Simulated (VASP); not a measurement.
# Si4Ru16O9 (an interface model) in VASP: core levels with PBE

Aim: the core levels of Si4Ru16O9 (an interface model) with PBE.

Program: VASP 6.6.1. These are calculated values, not measurements. Logs are shortened: lines on timing, memory, paths and dates and some standing lists are left out, and cuts for length are marked.

### Step 1. The crystal as given

The cell holds a interface, 29 atoms: a = 5.420 Å, b = 5.420 Å, c = 28.193 Å, α = 90.00°, β = 90.00°, γ = 120.00°.

The cell was built by a generator and needn't be a form met in nature.

### Step 2. Core levels, PBE

Contents of INCAR:

```
SYSTEM = Si4Ru16O9
PREC = Accurate
ENCUT = 400
EDIFF = 1E-7
ISMEAR = 0
SIGMA = 0.1
LREAL = .FALSE.
LASPH = .TRUE.
NELM = 100
ALGO = Normal
ISIF = 2
LWAVE = .FALSE.
LCHARG = .FALSE.
LDIPOL = .TRUE.
IDIPOL = 3
DIPOL = 0.5 0.5 0.284
GGA = PE
ICORELEVEL = 1
```

Contents of KPOINTS:

```
regular mesh
0
G
  3 3 1
  0 0 0
```

Contents of POSCAR:

```
Si4Ru16O9
1.0
    5.4200000000      0.0000000000      0.0000000000
   -2.7100000000      4.6938576900      0.0000000000
    0.0000000000      0.0000000000     28.1930000000
Ru Si O
16 4 9
Direct
    0.0000000000      0.0000000000      0.2580371200
    0.0191345900      0.5095672900      0.2615449900
    0.4904327100      0.9808654100      0.2615449900
    0.4904327100      0.5095672900      0.2615449900
    0.1695049900      0.3390099800      0.1866315000
    0.1695049900      0.8304950100      0.1866315000
    0.6666666700      0.3333333300      0.1846142900
    0.6609900200      0.8304950100      0.1866315000
    0.0000000000      0.0000000000      0.1084486500
    0.9988456000      0.4994228000      0.1099193600
    0.5005772000      0.0011544000      0.1099193600
    0.5005772000      0.4994228000      0.1099193600
    0.1633514500      0.3267029000      0.0367998800
    0.1633514500      0.8366485500      0.0367998800
    0.6666666700      0.3333333300      0.0354698000
    0.6732971000      0.8366485500      0.0367998800
    0.3333333300      0.6666666700      0.5208040100
    0.3333333300      0.6666666700      0.4059997700
    0.6666666700      0.3333333300      0.5203147300
    0.6666666700      0.3333333300      0.4050653200
    0.6666666700      0.3333333300      0.3015584000
    0.3333333300      0.6666666700      0.4633507100
    0.6666666700      0.3333333300      0.4627633300
    0.5001795400      0.0003590700      0.5388915500
    0.4993548700      0.9987097400      0.3875233700
    0.9996409300      0.4998204600      0.5388915500
    0.0012902600      0.5006451300      0.3875233700
    0.5001795400      0.4998204600      0.5388915500
    0.4993548700      0.5006451300      0.3875233700
```

Potentials or basis: VASP PAW PBE potentials, release 64 (Ru_pv, Si, O).

The run is started by

```
> cat potpaw_PBE.64/Ru_pv/POTCAR potpaw_PBE.64/Si/POTCAR potpaw_PBE.64/O/POTCAR > POTCAR
> mpirun -np 1 vasp_std > vasp.out
```

OUTCAR:

```text
SYSTEM = Si4Ru16O9
   PREC = Accurate
   ENCUT = 400
   EDIFF = 1E-7
   ISMEAR = 0
   LREAL = .FALSE.
   LASPH = .TRUE.
   NELM = 100
   ISIF = 2
   GGA = PE

 ion  position               nearest neighbor table
   1  0.000  0.000  0.258-   6 2.57   8 2.57   5 2.57   3 2.71   2 2.71   4 2.71   4 2.71   3 2.71
                             2 2.71
   2  0.019  0.510  0.262-  21 2.00   4 2.55   3 2.55   5 2.59   6 2.59   1 2.71   1 2.71   7 2.73
                             4 2.87   3 2.87
   3  0.490  0.981  0.262-  21 2.00   4 2.55   2 2.55   8 2.59   6 2.59   1 2.71   1 2.71   7 2.73
                             4 2.87   2 2.87
   4  0.490  0.510  0.262-  21 2.00   2 2.55   3 2.55   5 2.59   8 2.59   1 2.71   1 2.71   7 2.73
                             2 2.87   3 2.87
   5  0.170  0.339  0.187-   1 2.57   2 2.59   4 2.59  10 2.66  12 2.66   6 2.66   8 2.66   7 2.71
                             7 2.71   9 2.72   6 2.76   8 2.76
   6  0.170  0.830  0.187-   1 2.57   3 2.59   2 2.59  11 2.66  10 2.66   8 2.66   5 2.66   7 2.71
                             7 2.71   9 2.72   8 2.76   5 2.76
   7  0.667  0.333  0.185-  10 2.62  11 2.62  12 2.62   5 2.71   8 2.71   6 2.71   6 2.71   5 2.71
                             8 2.71   4 2.73   2 2.73   3 2.73
   8  0.661  0.830  0.187-   1 2.57   3 2.59   4 2.59  11 2.66  12 2.66   6 2.66   5 2.66   7 2.71
                             7 2.71   9 2.72   6 2.76   5 2.76
   9  0.000  0.000  0.108-  14 2.54  16 2.54  13 2.54  11 2.71  11 2.71  10 2.71  12 2.71  12 2.71
[... 4 lines left out ...]
                             9 2.71   9 2.71  12 2.72  10 2.72
  12  0.501  0.499  0.110-  13 2.60  16 2.60  15 2.61   7 2.62   5 2.66   8 2.66  10 2.70  11 2.70
                             9 2.71   9 2.71  10 2.72  11 2.72
  13  0.163  0.327  0.037-   9 2.54  10 2.60  12 2.60  14 2.66  16 2.66  15 2.71  15 2.71  16 2.76
                            14 2.76
  14  0.163  0.837  0.037-   9 2.54  11 2.60  10 2.60  16 2.66  13 2.66  15 2.71  15 2.71  16 2.76
                            13 2.76
  15  0.667  0.333  0.035-  10 2.61  11 2.61  12 2.61  13 2.71  16 2.71  14 2.71  14 2.71  13 2.71
                            16 2.71
  16  0.673  0.837  0.037-   9 2.54  11 2.60  12 2.60  14 2.66  13 2.66  15 2.71  15 2.71  14 2.76
                            13 2.76
  17  0.333  0.667  0.521-  22 1.62  26 1.65  24 1.65  28 1.65  19 3.13  19 3.13  19 3.13
  18  0.333  0.667  0.406-  22 1.62  27 1.64  25 1.64  29 1.64  20 3.13  20 3.13  20 3.13
  19  0.667  0.333  0.520-  23 1.62  26 1.65  28 1.65  24 1.65  17 3.13  17 3.13  17 3.13
  20  0.667  0.333  0.405-  23 1.63  27 1.65  25 1.65  29 1.65  18 3.13  18 3.13  18 3.13
  21  0.667  0.333  0.302-   4 2.00   2 2.00   3 2.00
  22  0.333  0.667  0.463-  18 1.62  17 1.62
  23  0.667  0.333  0.463-  19 1.62  20 1.63
  24  0.500  0.000  0.539-  17 1.65  19 1.65
  25  0.499  0.999  0.388-  18 1.64  20 1.65
  26  1.000  0.500  0.539-  17 1.65  19 1.65
  27  0.001  0.501  0.388-  18 1.64  20 1.65
  28  0.500  0.500  0.539-  17 1.65  19 1.65
  29  0.499  0.501  0.388-  18 1.64  20 1.65

  LATTYP: Found a hexagonal cell.
 ALAT       =     5.4200000000
 C/A-ratio  =     5.2016605166

  Lattice vectors:

 A1 = (   5.4200000000,   0.0000000000,   0.0000000000)
 A2 = (  -2.7100000000,   4.6938576900,   0.0000000000)
 A3 = (   0.0000000000,   0.0000000000,  28.1930000000)

Analysis of symmetry for initial positions (statically):
=====================================================================
 Subroutine PRICEL returns:
 Original cell was already a primitive cell.

 Routine SETGRP: Setting up the symmetry group for a
 hexagonal supercell.

 Subroutine GETGRP returns: Found  6 space group operations
 (whereof  6 operations were pure point group operations)
 out of a pool of 24 trial point group operations.

The static configuration has the point symmetry C_3v.

Analysis of symmetry for dynamics (positions and initial velocities):
=====================================================================
 Subroutine PRICEL returns:
 Original cell was already a primitive cell.

 Routine SETGRP: Setting up the symmetry group for a
 hexagonal supercell.

 Subroutine GETGRP returns: Found  6 space group operations
 (whereof  6 operations were pure point group operations)
 out of a pool of 24 trial point group operations.

The dynamic configuration has the point symmetry C_3v.

[... 121 lines left out ...]
   PREC   = accura    normal or accurate (medium, high low for compatibility)
   ISTART =      0    job   : 0-new  1-cont  2-samecut
   ICHARG =      2    charge: 1-file 2-atom 10-const
   ISPIN  =      1    spin polarized calculation?
   LNONCOLLINEAR =      F non collinear calculations
   LSORBIT =      F    spin-orbit coupling
   LASPH  =      T    aspherical Exc in radial PAW
   ENCUT  =  400.0 eV  29.40 Ry    5.42 a.u.   8.84  8.84 45.98*2*pi/ulx,y,z
   NELM   =    100;   NELMIN=  2; NELMDL= -5     # of ELM steps
   EDIFF  = 0.1E-06   stopping-criterion for ELM
   LREAL  =      F    real-space projection
   EDIFFG = 0.1E-05   stopping-criterion for IOM
   NSW    =      0    number of steps for IOM
   IBRION =     -1    ionic relax: 0-MD 1-quasi-New 2-CG
   NFREE  =      0    steps in history (QN), initial steepest desc. (CG)
   ISIF   =      2    stress and relaxation
   ISYM   =      2    0-nonsym 1-usesym 2-fastsym
   POTIM  = 0.5000    time-step for ionic-motion
   TEBEG  =    0.0;   TEEND  =   0.0 temperature during run
   PSTRESS=    0.0 pullay stress
   NELECT =     294.0000    total number of electrons
   NUPDOWN=      -1.0000    fix difference up-down
   EMIN   =  10.00;   EMAX   =-10.00  energy-range for DOS
   EFERMI =   0.00;   METHOD = LEGACY
   ISMEAR =     0;   SIGMA  =   0.10  broadening in eV -4-tet -1-fermi 0-gaus
   EFERMI_NEDOS =   21; number of points for ismear=-14 and -15
   IALGO  =     38    algorithm
   IMIX   =      4    mixing-type and parameters
     AMIX     =   0.40;   BMIX     =  1.00
     AMIX_MAG =   1.60;   BMIX_MAG =  1.00
  volume/ion in A,a.u.               =      24.73       166.90
  Fermi-wavevector in a.u.,A,eV,Ry     =   1.216094  2.298084 20.121443  1.478884
  Thomas-Fermi vector in A             =   2.351459
   LORBIT       =      0    0 simple, 1 ext, 2 COOP (PROOUT), +10 PAW based schemes
   GGA     = PE    functional components
   LHFCALC =     F    Hartree Fock is set to
   AEXX    =    0.0000 exact exchange contribution
   IVDW    =     0    specifies the selected vdW correction
   LEPSILON=     F    determine dielectric tensor
   LRPA    =     F    only Hartree local field effects (RPA)
 non-spin polarized calculation
 Gauss-broadening in eV      SIGMA  =   0.10
  energy-cutoff  :      400.00
  volume of cell :      717.25
 maximum number of plane-waves:     13095
 NGX is ok and might be reduce to    36
   NGX = 17   NGY = 17   NGZ = 91

 dipolmoment           0.000000      0.000000     -0.001160 electrons x Angstroem

 number of electron     293.9999974 magnetization

 dipolmoment           0.000000      0.000000      0.047906 electrons x Angstroem

 Free energy of the ion-electron system (eV)
  ---------------------------------------------------
  ext. energy  EPLUGINS =         0.00000000
  ---------------------------------------------------
  free energy    TOTEN  =      -241.52277921 eV

  energy without entropy =     -241.40279228  energy(sigma->0) =     -241.46278575

 the core state eigenenergies are
   1-  1s -21927.5015  2s  -3147.8126  2p  -2818.3504  3s   -549.5220  3p   -441.2943
       3d   -267.2819  4s    -70.2254
   2-  1s -21927.9260  2s  -3148.2865  2p  -2818.8206  3s   -549.9777  3p   -441.7499
       3d   -267.7421  4s    -70.6367
   3-  1s -21927.9260  2s  -3148.2865  2p  -2818.8206  3s   -549.9777  3p   -441.7499
       3d   -267.7421  4s    -70.6367
   4-  1s -21927.9260  2s  -3148.2865  2p  -2818.8206  3s   -549.9777  3p   -441.7499
       3d   -267.7421  4s    -70.6367
   5-  1s -21928.0777  2s  -3148.4703  2p  -2819.0021  3s   -550.1493  3p   -441.9215
       3d   -267.9167  4s    -70.7872
   6-  1s -21928.0777  2s  -3148.4703  2p  -2819.0021  3s   -550.1493  3p   -441.9215
       3d   -267.9167  4s    -70.7872
   7-  1s -21928.0594  2s  -3148.4340  2p  -2818.9674  3s   -550.1093  3p   -441.8814
       3d   -267.8760  4s    -70.7369
   8-  1s -21928.0777  2s  -3148.4703  2p  -2819.0021  3s   -550.1493  3p   -441.9215
       3d   -267.9167  4s    -70.7872
   9-  1s -21927.9773  2s  -3148.3682  2p  -2818.8997  3s   -550.0602  3p   -441.8324
[... 14 lines left out ...]
       3d   -267.4568  4s    -70.3325
  17-  1s  -1779.9193  2s   -133.2931  2p    -89.3546
  18-  1s  -1779.8965  2s   -133.2921  2p    -89.3522
  19-  1s  -1779.9381  2s   -133.3029  2p    -89.3650
  20-  1s  -1780.0198  2s   -133.3745  2p    -89.4372
  21-  1s   -505.2153
  22-  1s   -504.0286
  23-  1s   -504.0220
  24-  1s   -504.1749
  25-  1s   -504.2132
  26-  1s   -504.1749
  27-  1s   -504.2132
  28-  1s   -504.1749
  29-  1s   -504.2132

 E-fermi :   2.4753     XC(G=0):  -7.0641

 val. band max:        2.4687415984   @ k =   0.0000   0.0000   0.0000
 cond. band min:       2.4928975632   @ k =   0.0000   0.0000   0.0000
 fundamental gap:      0.0241559648
 Fermi energy:         2.4753369017

 k-point     1 :       0.0000    0.0000    0.0000
  band No.  band energies     occupation
      1     -41.4233      2.00000
      2     -41.2920      2.00000
      3     -41.2738      2.00000
      4     -41.2738      2.00000
      5     -41.2638      2.00000
      6     -41.2208      2.00000
[... 475 lines left out ...]
    158       3.2167      0.00000
    159       3.2303      0.00000
 [bands above 159 left out]

------------------------ aborting loop because EDIFF is reached ----------------------------------------

 vacuum level on the upper side and lower side of the slab       (xc-potential included)         0.158        -0.174

  FORCE on cell =-STRESS in cart. coord.  units (eV):
  Direction    XX          YY          ZZ          XY          YZ          ZX
  --------------------------------------------------------------------------------------
  -------------------------------------------------------------------------------------
  Total      -14.2903260    -14.2903260     -3.8186408      0.0000000      0.0000000     -0.0000000
  in kB      -31.9214216    -31.9214216     -8.5299973      0.0000000      0.0000000     -0.0000000
  external PRESSURE =     -24.1242801 kB  Pullay stress =       0.0000000 kB

 VOLUME and BASIS-vectors are now :
 -----------------------------------------------------------------------------
  energy-cutoff  :      400.00
  volume of cell :      717.25
      direct lattice vectors                 reciprocal lattice vectors
     5.420000000  0.000000000  0.000000000     0.184501845  0.106522190  0.000000000
    -2.710000000  4.693857690  0.000000000     0.000000000  0.213044380  0.000000000
     0.000000000  0.000000000 28.193000000     0.000000000  0.000000000  0.035469797

 POSITION                                       TOTAL-FORCE (eV/Angst)
 -----------------------------------------------------------------------------------
      0.00000      0.00000      7.27484        -0.000000      0.000000     -0.021632
     -1.27722      2.39184      7.37374         0.181093      0.104554     -0.141047
      0.00000      4.60404      7.37374        -0.000000     -0.209108     -0.141047
      1.27722      2.39184      7.37374        -0.181093      0.104554     -0.141047
      0.00000      1.59126      5.26170         0.000000     -0.040077     -0.116728
     -1.33192      3.89823      5.26170        -0.034707      0.020038     -0.116728
[... 21 lines left out ...]
      1.35646      2.34609     15.19297        -0.001892      0.001092      0.013947
      1.34976      2.34996     10.92545        -0.000822      0.000474      0.026024
 -----------------------------------------------------------------------------------
    total drift:                               -0.000256      0.000147     -0.007847

  FREE ENERGIE OF THE ION-ELECTRON SYSTEM (eV)
  ---------------------------------------------------
  free  energy   TOTEN  =      -241.5227792134 eV

  energy  without entropy=     -241.4027922774  energy(sigma->0) =     -241.46278575

 vacuum level on the upper side and lower side of the slab         7.753         7.413
```

Wall time 26 min (1 thread of Intel Xeon 6975P-C (Granite Rapids), shared host); peak memory 0.64 GiB.

What came out:

```
Free energy            : -241.5228 eV
Largest force          : 0.489 eV/Å
Band gap on the k mesh : none (metal or under the smearing width)
```

Forces on the atoms (eV/Å):
```
Ru   0.000  0.000 -0.022
Ru   0.181  0.105 -0.141
Ru   0.000 -0.209 -0.141
Ru  -0.181  0.105 -0.141
Ru   0.000 -0.040 -0.117
Ru  -0.035  0.020 -0.117
Ru   0.000  0.000  0.230
Ru   0.035  0.020 -0.117
Ru   0.000  0.000  0.489
Ru   0.053  0.030 -0.013
Ru   0.000 -0.061 -0.013
Ru  -0.053  0.030 -0.013
Ru   0.000  0.403 -0.228
Ru   0.349 -0.201 -0.228
Ru   0.000  0.000  0.288
Ru  -0.349 -0.201 -0.228
Si   0.000  0.000  0.120
Si   0.000  0.000 -0.002
Si   0.000  0.000  0.120
Si   0.000  0.000 -0.022
O    0.000  0.000  0.156
O    0.000  0.000  0.011
O    0.000  0.000  0.007
O    0.000 -0.002  0.014
O    0.000 -0.001  0.026
O    0.002  0.001  0.014
O    0.001  0.000  0.026
O   -0.002  0.001  0.014
O   -0.001  0.000  0.026
```

Levels at points of the mesh, in eV from the Fermi level:
```tsv
k point	band 144	band 145	band 146	band 147	band 148	band 149	band 150	band 151	band 152	band 153
(0.00, 0.00, 0.00)	0.44	0.44	0.69	0.84	0.84	0.92	0.98	0.98	1.08	1.08
```

Core levels (eV, on the scale of the bands):
| atom | levels |
| --- | --- |
| 1 Ru | 1s -21927.5, 2s -3147.8, 2p -2818.4, 3s -549.5, 3p -441.3, 3d -267.3, 4s -70.2 |
| 2 Ru | 1s -21927.9, 2s -3148.3, 2p -2818.8, 3s -550.0, 3p -441.7, 3d -267.7, 4s -70.6 |
| 3 Ru | 1s -21927.9, 2s -3148.3, 2p -2818.8, 3s -550.0, 3p -441.7, 3d -267.7, 4s -70.6 |
| 4 Ru | 1s -21927.9, 2s -3148.3, 2p -2818.8, 3s -550.0, 3p -441.7, 3d -267.7, 4s -70.6 |
| 5 Ru | 1s -21928.1, 2s -3148.5, 2p -2819.0, 3s -550.1, 3p -441.9, 3d -267.9, 4s -70.8 |
| 6 Ru | 1s -21928.1, 2s -3148.5, 2p -2819.0, 3s -550.1, 3p -441.9, 3d -267.9, 4s -70.8 |

Caveat: the k mesh is coarse (spacing up to 0.45 Å⁻¹), so the values aren't converged; the cutoff is under 1.25 times the usual one of these potentials, so pressure, stress and relaxed cells hold a basis-set (Pulay) error.
